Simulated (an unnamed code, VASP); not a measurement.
# Cross-check of TiTe2 between VASP and the unnamed code

One calculation is typed for both programs; each brings its own data sets. How far apart do they land? The cell is taken from a series of runs on this material, whose earlier steps may have relaxed, scaled, displaced or heated it; both programs get it as it stands.

Calculated with the unnamed code; plane waves, with VASP 6.6.1 beside it; PBE.

## (1) Set-up

The cell holds 3 atoms: 1 Ti and 2 Te. Cell: a = 3.754 Å, b = 3.896 Å, c = 30.424 Å, α = 90.0°, β = 90.0°, γ = 118.8°. Vacuum lies along c.

## (2) the unnamed code: zone-centre phonons, PBE, pair 1

The unnamed code runs on its PAW soft_1 files.

Second derivatives magnify differences that forces hide, and they need a tight electronic threshold.

The input, input.yaml:

```yaml
crystal:
  lattice:
    - [3.7539879042, 0.0, 0.0]
    - [-1.8769939521, 3.4136013351, 0.0]
    - [0.0, 0.0, 30.424]
  atoms:
    - { symbol: Ti, position: [0.0, 0.0, 0.328687878] }
    - { symbol: Te, position: [0.3298273037, 0.6596546074, 0.3845892551] }
    - { symbol: Te, position: [0.6701726963, 0.3403453926, 0.2727865009] }
  periodic: [true, true, false]
kpoints:
  mp_grid: { grid: [12, 12, 1] }
hamiltonian:
  xc: pbe
  pseudopotentials: { kind: paw, paw: { folder: soft_1 } }
scf:
  occupations: { method: methfessel_paxton, width: 0.2 }
output:
  eigenvalues: true
phonons:
  method: dfpt
```

Run with:

```sh
$ dft run input.yaml --threads 8 --pin off --max-ram 16384MiB --backend cpu --events-out ev --progress --plain --runs-dir out
```

Numbers of over 12 decimals in the logs are rounded to 6 here.

Output:

```text
Warning: crystal.symmetry: narrowed to the stabiliser of the run's FFT grids — unitary ops 4 → 2. A phonons.method: dfpt run fills in the rows of the dynamical matrix that it does not solve by its symmetry operations, which is exact only for operations that map its FFT grids onto themselves: filled in by any other, the frequencies could depend on the order in which like atoms are typed, or, by more than the grids' own error, on where the crystal sits among the grids' points. Excluded: 2 operations. The run can therefore solve more perturbations, solve them on more k-points, or both, and cost more. [rest of the remark cut]
Engine: dft, x86_64-unknown-linux-gnu
Pseudopotentials: kind: paw
Pseudopotential: Ti, paw, valence charge 12, recommended cutoff 420 eV (normal), soft_1/Ti.paw
Pseudopotential: Te, paw, valence charge 16, recommended cutoff 420 eV (normal), soft_1/Te.paw
Functional definition: PBE
  parameter kappa = 0.804
  parameter beta = 0.066725
  exchange = pbe_x(kappa = kappa, mu = beta*pi^2/3)
  correlation = pbe_c(beta = beta)
Crystal: 3 atoms, lattice volume = 389.872 Å³
Basis set: ecut = 420 eV, 7657 PW (Γ), exchange–correlation on 54×54×432 points (8 copies of the dense FFT grid, shifted against one another)
Bands: 27, of which v1, the nominal top of the filled ones, is band 22 counted from 1 (21 counted from 0)
Symmetry: 4 space group operations
k-points: 43 of 144 (irreducible under 2 space group operations, time reversal used)
Non-local potential: Ti, projectors of the file, l = 0: 3, l = 1: 2, l = 2: 3, l = 3: 1
Non-local potential: Te, projectors of the file, l = 0: 2, l = 1: 2, l = 2: 2, l = 3: 1
PAW form: soft (Blöchl's): semilocal exchange-correlation on the pseudo side does not see the compensation charge
PAW one-centre angular grid: Ti, 590 points (default); XC on 64 Gauss nodes
PAW one-centre angular grid: Te, 590 points (default); XC on 64 Gauss nodes
Initial density: superposition of atomic densities (neutral atoms: chi_scale 0, normalization atom)
Initial wavefunctions: pseudopotential atomic-orbital guess
Functional: x = pbe(κ = 0.804, μ = 0.219515), c = pbe(β = 0.066725)
iter 1 solved again at ethr=2.66e-3 eV; its pass at ethr=3.10e-3 eV (dr2=1.17e0 eV) is discarded
SCF iter   1: F=—  HF=-16462.071810 eV  |F-HF|=—  |Δ(HF+E_count)|=         —  Δρ=1.42e-2  dr2=1.17e0  ethr=2.66e-3  ⟨swp⟩=1.4  Hψ=8952  notcnv=0
preconditioner: auto → LDOS  [metal: Δε(μ)=0.020 eV  Ē_g=6.130 eV  σ=0.200 eV  W_gap=0.08  n_scr=28 (ndim 8)  ℏωp=7.5 eV  f_vac=0.746  D(μ)=1.08/eV (n_scr^D=6)  β→1.0]
SCF iter   2: F=—  HF=-16462.278362 eV  |F-HF|=—  |Δ(HF+E_count)|=   2.07e-1  S|Δr|=    0.00e0  Δρ=1.01e-2  dr2=2.22e0  ethr=2.66e-3  ⟨swp⟩=4.6  Hψ=3033  notcnv=0
SCF iter   3: F=—  HF=-16461.819104 eV  |F-HF|=—  |Δ(HF+E_count)|=   4.59e-1  S|Δr|=    0.00e0  Δρ=3.04e-3  dr2=8.53e-2  ethr=2.66e-3  ⟨swp⟩=4.0  Hψ=2980  notcnv=0
SCF iter   4: F=—  HF=-16461.812577 eV  |F-HF|=—  |Δ(HF+E_count)|=   6.53e-3  S|Δr|=    0.00e0  Δρ=1.67e-3  dr2=1.81e-2  ethr=1.94e-4  ⟨swp⟩=3.0  Hψ=1651  notcnv=0
SCF iter   5: F=—  HF=-16461.810428 eV  |F-HF|=—  |Δ(HF+E_count)|=   2.15e-3  S|Δr|=    0.00e0  Δρ=3.18e-4  dr2=4.27e-4  ethr=4.12e-5  ⟨swp⟩=2.1  Hψ=1485  notcnv=0
SCF iter   6: F=—  HF=-16461.810420 eV  |F-HF|=—  |Δ(HF+E_count)|=   7.99e-6  S|Δr|=    0.00e0  Δρ=6.70e-5  dr2=1.70e-5  ethr=9.71e-7  ⟨swp⟩=3.5  Hψ=2597  notcnv=0
SCF iter   7: F=—  HF=-16461.810448 eV  |F-HF|=—  |Δ(HF+E_count)|=   2.78e-5  S|Δr|=    0.00e0  Δρ=1.92e-5  dr2=1.94e-6  ethr=3.85e-8  ⟨swp⟩=2.8  Hψ=2261  notcnv=0
SCF iter   8: F=—  HF=-16461.810514 eV  |F-HF|=—  |Δ(HF+E_count)|=   6.59e-5  S|Δr|=    0.00e0  Δρ=4.56e-6  dr2=1.66e-7  ethr=4.40e-9  ⟨swp⟩=3.3  Hψ=2184  notcnv=0
SCF iter   9: F=—  HF=-16461.810514 eV  |F-HF|=—  |Δ(HF+E_count)|=   1.50e-7  S|Δr|=    0.00e0  Δρ=5.47e-7  dr2=1.98e-9  ethr=3.78e-10  ⟨swp⟩=2.2  Hψ=1607  notcnv=0
SCF iter  10: F=—  HF=-16461.810514 eV  |F-HF|=—  |Δ(HF+E_count)|=   1.17e-8  S|Δr|=    0.00e0  Δρ=1.62e-7  dr2=9.94e-11  ethr=4.51e-12  ⟨swp⟩=3.5  Hψ=2658  notcnv=0
SCF iter  11: F=-16461.810514 eV  HF=-16461.810514 eV  |F-HF|=2.73e-10  |Δ(HF+E_count)|=   1.47e-9  S|Δr|=    0.00e0  Δρ=4.54e-8  dr2=9.96e-12  ethr=1.00e-12  ⟨swp⟩=14.5  Hψ=8855  notcnv=0
SCF 1 converged in 11 iterations: F = -16461.810514 eV  dr2 = 9.96e-12
  greatest PAW one-centre occupation: 0.999 electrons in one spin orbital (limit 2), on the Ti atom at site 0 (counted from 0), in its partial waves of l = 0
DFPT response loops at Γ: preconditioner auto → none (partly filled bands, converged f_vac=0.753); β = 0.50; Broyden in place of MSR1
SCF converged after 11 iterations
Stability not checked: this state was not tested for a lower state beside it, because cold or Methfessel-Paxton smearing, or corrected tetrahedra, fill the levels in a way that the test cannot read (fill_not_monotonic; see scf.lower_state_search)
Free energy (F): -16461.810514 eV
Harris-Foulkes:  -16461.810514 eV  (|F-HF|=2.73e-10)
Internal energy: -16461.812613 eV  (E = F + TS)
E sigma→0 (E₀):  -16461.811039 eV
Entropy (-TS):   0.002099 eV (0.700 meV/atom)
Fermi energy:    -4.924495 eV
--- Per-component energies (eV) ---
  E_band       = -1331.321619
  E_kinetic    = 621.932527
  E_local      = -84004.518022  (includes V_loc(G=0)·N_el)
  E_nonlocal   = 193.053147
  E_hartree    = 41586.489455
  E_xc         = -359.631392
  E_vxc        = -347.366663  (∫ρ·V_xc dr)
  E_paw        = -10385.623192  (= ΣΔE_a)
  E_vpaw       = -967.401717  (= ΣTr[D̂ρ^β])
  E_aug_tail   = 0.000104  (compensation charges beyond the density's cutoff)
  E_ewald      = 35886.484759
  E_smearing   = 0.002099  (= −TS)
  E_closure    = 0.000000  (closes the sum)
  Σ components = -16461.810514   (vs F -16461.810514, Δ=0.00e0)
--- Band table (eV; the first three rows and the last of 43) ---
  k-point 0: bands = [... 18 lower, -6.4307, -6.1040, -4.6750, -4.5134, -4.3580, -4.2423, -3.8468, -1.8183, ... 1 higher]
  k-point 1: bands = [... 18 lower, -6.4156, -5.9096, -5.2296, -4.7068, -4.5368, -3.9357, -3.7103, -2.2391, ... 1 higher]
  k-point 2: bands = [... 18 lower, -6.3837, -6.2901, -5.7322, -5.0277, -4.6479, -3.7521, -3.5689, -2.7847, ... 1 higher]
  k-point 42: bands = [... 18 lower, -7.4891, -7.1035, -7.0440, -6.4723, -4.1992, -3.9029, -3.6240, -3.0317, ... 1 higher]
--- Phonons (Γ-DFPT): 9 representative perturbations + reference, on 43 of 144 k-points (Σ response iterations 45) ---
  ASR residual: 1.725e-4 → 0.000e0 eV/Å²; symmetrization residual: 3.516e-5 eV/Å²
  The last average, over the group as it would stand without the narrowing to the FFT grids, took up to 8.378e-6 eV/Å² of the zone centre's force constants
  ASR residual per site (eV/Å²): 1.73e-4 1.38e-4 1.36e-4
  Γ frequencies (cm⁻¹): 0.00 0.00 0.00 91.29 92.78 130.00 130.22 137.06 245.60
  non-analytic LO–TO correction: not included (Born effective charges unavailable; polar crystals: no LO–TO splitting at Γ)
```

Wall time 30 s (8 threads of AMD EPYC 9B45 (Zen 5), shared host); peak memory 2.1 GiB.

(Part 1 of 3 ends here.)

[Lines on the potential files, build, host, timing and source positions are cut from VASP's logs without a mark.]

[Logs are printed without paths, hosts, clocks, repeated set-up lines and the standing remarks that a program may print on its own settings, such as how far it seeks lower states.]

[Hosts, paths, dates, database ids (printed as entryN), source tags and the programs' standing remarks are cut or masked in the printed files.]

[VASP runs that did not converge can be left out without a line of their own.]
